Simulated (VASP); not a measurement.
# MgSe in VASP: how settings move the PBE single point

Aim: see what changed inputs do to the PBE single point of MgSe in the rocksalt structure, under -1.0 % strain along z alone.

Code: VASP 6.6.1. PAW datasets, plane waves. Computed at 0 K without zero-point motion; spin polarisation is off.

**1. Starting point**

The cell comes from an earlier relaxation with r2SCAN in another program, then strained, with the atoms relaxed again.

Space group I4/mmm (No. 139), tetragonal; a = 3.870 Å, c = 5.418 Å in the conventional setting, 20.28 Å³ an atom. Around Mg lie 6 Se at 2.71–2.74 Å; around Se lie 6 Mg at 2.71–2.74 Å.

Coordinates:

```xyz
2
Lattice="0.0000 2.7363 2.7089 2.7363 0.0000 2.7089 2.7363 2.7363 0.0000" Properties=species:S:1:pos:R:3 pbc="T T T"
Mg    0.0000    0.0000    0.0000
Se    2.7363    2.7363    2.7089
```

**2. The reference run**

The input, INCAR:

```
ENCUT = 520.000000
SIGMA = 0.020000
EDIFF = 1.00e-07
GGA = PE
PREC = Accurate
IBRION = -1
ISIF = 2
ISMEAR = -1
NBANDS = 11
NELM = 120
NSW = 0
LASPH = .TRUE.
LCHARG = .FALSE.
LWAVE = .FALSE.
LREAL = .FALSE.
```

The input, KPOINTS:

```
KPOINTS created by Atomic Simulation Environment
0
Gamma
8 8 8
0 0 0
```

The input, POSCAR:

```
Mg Se
 1.0000000000000000
     0.0000000000000000    2.7362693763000001    2.7089066824999999
     2.7362693763000001    0.0000000000000000    2.7089066824999999
     2.7362693763000001    2.7362693763000001    0.0000000000000000
 Mg  Se
   1   1
Cartesian
  0.0000000000000000  0.0000000000000000  0.0000000000000000
  2.7362693763000001  2.7362693763000001  2.7089066824999999
```

A file KPOINTS_OPT adds named points for the levels; it doesn't enter the self-consistent loop.

Potentials: the recommended PBE PAW datasets, 8 valence electrons.

On the command line:

```sh
$ mpirun -np 1 vasp_std
```

The closing lines of the self-consistent loop in OSZICAR:

```text
DAV:  11    -0.748345398632E+01    0.30787E-05   -0.19030E-05  1514   0.175E-02    0.565E-03
DAV:  12    -0.748345419640E+01   -0.21008E-06   -0.66755E-07  1525   0.475E-03    0.142E-03
DAV:  13    -0.748345416915E+01    0.27251E-07   -0.72430E-09   814   0.518E-04
   1 F= -.74834542E+01 E0= -.74834542E+01  d E =-.381166E-11
```

It took 31 s on 1 MPI rank of Intel Xeon Platinum 8488C, shared host; peak memory 0.2 GiB.

Values of the reference: energy (σ→0) -7.4835 eV, pressure 1.80 GPa, gap on the mesh 1.75 eV.

**3. Altered input 1**

Edit INCAR of step 2 so:

```diff
@@ -15 +15,2 @@
 LREAL = .FALSE.
+NELMDL = -12
```

KPOINTS is that of step 2.

POSCAR is that of step 2.

On the command line:

```sh
$ mpirun -np 1 vasp_std
```

Standard output, without the iteration lines:

```text
POSCAR found type information on POSCAR MgSe
 POSCAR found :  2 types and       2 ions
 LDA part: xc-table for (Slater+PW92), standard interpolation
 POSCAR, INCAR and KPOINTS ok, starting setup
 FFT: planning ... GRIDC
 FFT: planning ... GRID_SOFT
 FFT: planning ... GRID
 WAVECAR not read
 entering main loop
```

OSZICAR:

```text
N       E                     dE             d eps       ncg     rms          rms(c)
DAV:   1     0.226551753999E+02    0.22655E+02   -0.35087E+03  1338   0.591E+02
DAV:   2    -0.632774304051E+01   -0.28983E+02   -0.27070E+02  1559   0.931E+01
DAV:   3    -0.777655528515E+01   -0.14488E+01   -0.14470E+01  1640   0.225E+01
DAV:   4    -0.778377574250E+01   -0.72205E-02   -0.72202E-02  1492   0.185E+00
DAV:   5    -0.778382007591E+01   -0.44333E-04   -0.44333E-04  1613   0.144E-01
DAV:   6    -0.778382055807E+01   -0.48215E-06   -0.48214E-06  1567   0.147E-02
DAV:   7    -0.778382056401E+01   -0.59427E-08   -0.59530E-08  1569   0.145E-03
DAV:   8    -0.778382056411E+01   -0.10107E-09   -0.10146E-09  1171   0.188E-04
DAV:   9    -0.778382056411E+01   -0.16485E-11   -0.11007E-10   984   0.528E-05
DAV:  10    -0.778382056412E+01   -0.83560E-11   -0.22975E-11   883   0.235E-05
DAV:  11    -0.778382056413E+01   -0.55707E-11   -0.42282E-12   814   0.110E-05
DAV:  12    -0.778382056413E+01   -0.33538E-11   -0.10955E-12   748   0.521E-06    0.298E+00
DAV:  13    -0.752631082322E+01    0.25751E+00   -0.45059E-01  1418   0.251E+00    0.189E+00
DAV:  14    -0.748393225309E+01    0.42379E-01   -0.20612E-01  1495   0.183E+00    0.944E-01
DAV:  15    -0.748354223476E+01    0.39002E-03   -0.97668E-03  1394   0.524E-01    0.253E-01
DAV:  16    -0.748344557851E+01    0.96656E-04   -0.29017E-04  1388   0.908E-02    0.117E-01
DAV:  17    -0.748345704472E+01   -0.11466E-04   -0.13121E-04  1430   0.494E-02    0.232E-02
DAV:  18    -0.748345398696E+01    0.30578E-05   -0.18966E-05  1457   0.175E-02    0.561E-03
DAV:  19    -0.748345419639E+01   -0.20943E-06   -0.66243E-07  1495   0.474E-03    0.143E-03
DAV:  20    -0.748345416898E+01    0.27408E-07   -0.74018E-09   757   0.520E-04
   1 F= -.74834542E+01 E0= -.74834542E+01  d E =-.381169E-11
```

Parts of OUTCAR:

```text
k-points           NKPTS =     59   k-points in BZ     NKDIM =     59   number of bands    NBANDS=     11

   NELECT =       8.0000    total number of electrons

   dimension x,y,z NGX =    30 NGY =   30 NGZ =   30
   dimension x,y,z NGXF=    60 NGYF=   60 NGZF=   60

  energy-cutoff  :      520.00
  volume of cell :       40.56
      direct lattice vectors                 reciprocal lattice vectors
     0.000000000  2.736269376  2.708906682    -0.182730547  0.182730547  0.184576310
     2.736269376  0.000000000  2.708906682     0.182730547 -0.182730547  0.184576310
     2.736269376  2.736269376  0.000000000     0.182730547  0.182730547 -0.184576310

 k-points in reciprocal lattice and weights: KPOINTS created by Atomic Simulation Env
   0.00000000  0.00000000  0.00000000       0.002
   0.12500000  0.00000000  0.00000000       0.016
   0.25000000  0.00000000  0.00000000       0.016
   0.37500000  0.00000000  0.00000000       0.016
   0.50000000  0.00000000  0.00000000       0.008
   0.12500000  0.12500000  0.00000000       0.004
   0.25000000  0.12500000  0.00000000       0.016
   0.37500000  0.12500000  0.00000000       0.016
[... 51 more k-points ...]

 E-fermi :   3.6447

 k-point     1 :       0.0000    0.0000    0.0000
  band No.  band energies     occupation
      1      -9.7213      2.00000
      2       3.1788      2.00000
      3       3.2302      2.00000
      4       3.2302      2.00000
      5       5.7987      0.00000
      6      10.5944      0.00000
      7      10.5944      0.00000
      8      10.6897      0.00000
      9      13.1039      0.00000
     10      13.2556      0.00000
     11      14.1905      0.00000

 k-point     2 :       0.1250    0.0000    0.0000
  band No.  band energies     occupation
      1      -9.5888      2.00000
      2       1.9948      2.00000
      3       3.1018      2.00000
      4       3.1236      2.00000
      5       6.7646      0.00000
      6      10.3117      0.00000
      7      10.8099      0.00000
      8      10.8896      0.00000
      9      12.1237      0.00000
     10      12.2263      0.00000
     11      13.9820      0.00000

 k-point     3 :       0.2500    0.0000    0.0000
  band No.  band energies     occupation
      1      -9.2337      2.00000
      2       0.2017      2.00000
      3       2.8934      2.00000
      4       2.8958      2.00000
      5       7.3311      0.00000
      6      10.2216      0.00000
      7      10.3402      0.00000
      8      10.9761      0.00000
      9      12.7892      0.00000
     10      12.7933      0.00000
     11      13.2147      0.00000

 k-point     4 :       0.3750    0.0000    0.0000
  band No.  band energies     occupation
      1      -8.8094      2.00000
      2      -1.1887      2.00000
      3       2.6928      2.00000
      4       2.7159      2.00000
      5       7.1490      0.00000
      6       9.5108      0.00000
      7       9.6204      0.00000
      8      11.9017      0.00000
      9      13.5247      0.00000
     10      14.7030      0.00000
     11      14.7397      0.00000

[... the tables of k-points 5 to 59 left out ...]

  Total        0.3744825      0.3744825      0.6172467      0.0000000      0.0000000     -0.0000000
  in kB       14.7910960     14.7910960     24.3796595      0.0000000      0.0000000     -0.0000000
  external PRESSURE =      17.9872838 kB  Pullay stress =       0.0000000 kB

 POSITION                                       TOTAL-FORCE (eV/Angst)
 -----------------------------------------------------------------------------------
      0.00000      0.00000      0.00000         0.000000     -0.000000     -0.000000
      2.73627      2.73627      2.70891        -0.000000      0.000000      0.000000
 -----------------------------------------------------------------------------------
    total drift:                               -0.000000     -0.000000      0.000000

  FREE ENERGIE OF THE ION-ELECTRON SYSTEM (eV)
  ---------------------------------------------------
  free  energy   TOTEN  =        -7.4834541690 eV

  energy  without entropy=       -7.4834541690  energy(sigma->0) =       -7.48345417
```

Run time: 36 s. Hardware: 1 MPI rank of Intel Xeon Platinum 8488C, shared host; peak memory 0.18 GiB.

Changed: NELMDL = -12. VASP runs to the end. Against the reference the energy moves by less than 0.1 meV/atom. The route differs and the result agrees.

**4. Altered input 2**

The input, INCAR:

```
ENCUT = 520.000000
EDIFF = 1.00e-07
PREC = Accurate
IBRION = -1
ISIF = 2
NBANDS = 11
NSW = 0
LASPH = .TRUE.
LCHARG = .FALSE.
LWAVE = .FALSE.
LREAL = .FALSE.
METAGGA = MS2
ISMEAR = 0
SIGMA = 0.1
NELM = 70
```

KPOINTS is that of step 2.

POSCAR is that of step 2.

On the command line:

```sh
$ mpirun -np 1 vasp_std
```

Standard output, without the iteration lines:

```text
POSCAR found type information on POSCAR MgSe
 POSCAR found :  2 types and       2 ions
 -----------------------------------------------------------------------------
|                                                                             |
|                                                                             |
|     You enforced a specific xc type in the INCAR file but a different       |
|     I HOPE YOU KNOW WHAT YOU ARE DOING!                                     |
|                                                                             |
 -----------------------------------------------------------------------------

 LDA part: xc-table for (None), standard interpolation
 POSCAR, INCAR and KPOINTS ok, starting setup
 FFT: planning ... GRIDC
 FFT: planning ... GRID_SOFT
 FFT: planning ... GRID
 WAVECAR not read
 entering main loop
```

OSZICAR:

```text
N       E                     dE             d eps       ncg     rms          rms(c)
DAV:   1     0.109871331424E+02    0.10987E+02   -0.34371E+03  1354   0.571E+02
DAV:   2    -0.164753920158E+02   -0.27463E+02   -0.25671E+02  1575   0.938E+01
DAV:   3    -0.178021597938E+02   -0.13268E+01   -0.13251E+01  1628   0.222E+01
DAV:   4    -0.178073780959E+02   -0.52183E-02   -0.52181E-02  1499   0.160E+00
DAV:   5    -0.178074059878E+02   -0.27892E-04   -0.27892E-04  1572   0.118E-01    0.454E+00
DAV:   6    -0.121199110050E+02    0.56875E+01   -0.14799E+00  1298   0.122E+01    0.202E+00
DAV:   7    -0.121450394321E+02   -0.25128E-01   -0.55118E-01  1460   0.378E+00    0.973E-01
DAV:   8    -0.121542570002E+02   -0.92176E-02   -0.25083E-02  1367   0.977E-01    0.900E-01
DAV:   9    -0.121579639917E+02   -0.37070E-02   -0.70824E-03  1415   0.706E-01    0.195E-01
DAV:  10    -0.121573171173E+02    0.64687E-03   -0.96011E-03  1493   0.496E-01    0.446E-01
DAV:  11    -0.121576236062E+02   -0.30649E-03   -0.58543E-04  1400   0.166E-01    0.214E-01
DAV:  12    -0.121576499812E+02   -0.26375E-04   -0.96306E-05  1454   0.714E-02    0.213E-02
DAV:  13    -0.121576524086E+02   -0.24273E-05   -0.50350E-06  1448   0.167E-02    0.994E-03
DAV:  14    -0.121576526816E+02   -0.27304E-06   -0.65602E-07  1496   0.498E-03    0.373E-03
DAV:  15    -0.121576529719E+02   -0.29028E-06   -0.37115E-07  1448   0.360E-03    0.911E-04
DAV:  16    -0.121576529432E+02    0.28689E-07   -0.12560E-08   718   0.801E-04
   1 F= -.12157653E+02 E0= -.12157653E+02  d E =-.164550E-10
```

From OUTCAR:

```text
k-points           NKPTS =     59   k-points in BZ     NKDIM =     59   number of bands    NBANDS=     11

   NELECT =       8.0000    total number of electrons

   dimension x,y,z NGX =    30 NGY =   30 NGZ =   30
   dimension x,y,z NGXF=    60 NGYF=   60 NGZF=   60

  energy-cutoff  :      520.00
  volume of cell :       40.56
      direct lattice vectors                 reciprocal lattice vectors
     0.000000000  2.736269376  2.708906682    -0.182730547  0.182730547  0.184576310
     2.736269376  0.000000000  2.708906682     0.182730547 -0.182730547  0.184576310
     2.736269376  2.736269376  0.000000000     0.182730547  0.182730547 -0.184576310

 k-points in reciprocal lattice and weights: KPOINTS created by Atomic Simulation Env
   0.00000000  0.00000000  0.00000000       0.002
   0.12500000  0.00000000  0.00000000       0.016
   0.25000000  0.00000000  0.00000000       0.016
   0.37500000  0.00000000  0.00000000       0.016
   0.50000000  0.00000000  0.00000000       0.008
   0.12500000  0.12500000  0.00000000       0.004
   0.25000000  0.12500000  0.00000000       0.016
   0.37500000  0.12500000  0.00000000       0.016
[... 51 more k-points ...]

 E-fermi :   3.3516

 k-point     1 :       0.0000    0.0000    0.0000
  band No.  band energies     occupation
      1     -10.2772      2.00000
      2       2.8918      2.00000
      3       2.9465      2.00000
      4       2.9465      2.00000
      5       6.3343      0.00000
      6      10.8771      0.00000
      7      10.8771      0.00000
      8      10.9693      0.00000
      9      13.3606      0.00000
     10      13.5129      0.00000
     11      14.3530      0.00000

 k-point     2 :       0.1250    0.0000    0.0000
  band No.  band energies     occupation
      1     -10.1406      2.00000
      2       1.7876      2.00000
      3       2.8167      2.00000
      4       2.8407      2.00000
      5       7.2238      0.00000
      6      10.5575      0.00000
      7      11.0938      0.00000
      8      11.1726      0.00000
      9      12.3949      0.00000
     10      12.4981      0.00000
     11      14.3733      0.00000

 k-point     3 :       0.2500    0.0000    0.0000
  band No.  band energies     occupation
      1      -9.7745      2.00000
      2      -0.0194      2.00000
      3       2.6105      2.00000
      4       2.6106      2.00000
      5       7.7207      0.00000
      6      10.4649      0.00000
      7      10.5847      0.00000
      8      11.2996      0.00000
      9      13.1053      0.00000
     10      13.1070      0.00000
     11      13.5625      0.00000

 k-point     4 :       0.3750    0.0000    0.0000
  band No.  band energies     occupation
      1      -9.3373      2.00000
      2      -1.4460      2.00000
      3       2.4080      2.00000
      4       2.4290      2.00000
      5       7.4851      0.00000
      6       9.7316      0.00000
      7       9.8419      0.00000
      8      12.3316      0.00000
      9      13.8249      0.00000
     10      15.0743      0.00000
     11      15.1147      0.00000

[... the tables of k-points 5 to 59 left out ...]

  Total       -0.1112873     -0.1112873      0.1253565      0.0000000      0.0000000      0.0000000
  in kB       -4.3955636     -4.3955636      4.9512585      0.0000000      0.0000000      0.0000000
  external PRESSURE =      -1.2799562 kB  Pullay stress =       0.0000000 kB

 POSITION                                       TOTAL-FORCE (eV/Angst)
 -----------------------------------------------------------------------------------
      0.00000      0.00000      0.00000        -0.000000      0.000000     -0.000000
      2.73627      2.73627      2.70891         0.000000     -0.000000      0.000000
 -----------------------------------------------------------------------------------
    total drift:                               -0.000000     -0.000000      0.000000

  FREE ENERGIE OF THE ION-ELECTRON SYSTEM (eV)
  ---------------------------------------------------
  free  energy   TOTEN  =       -12.1576529432 eV

  energy  without entropy=      -12.1576529432  energy(sigma->0) =      -12.15765294
```

It took 1.9 min on 1 MPI rank of Intel Xeon Platinum 8488C, shared host; peak memory 0.18 GiB.

Changed: METAGGA = MS2, ISMEAR = 0, SIGMA = 0.1, NELM = 70. VASP runs to the end. Its total energy is on another scale than the reference's; the pressure goes from 1.8 to -0.1 GPa, the gap on the mesh goes from 1.75 to 2.23 eV. The functional is now MS2, on datasets made with PBE.

[end of part 1 of 2]
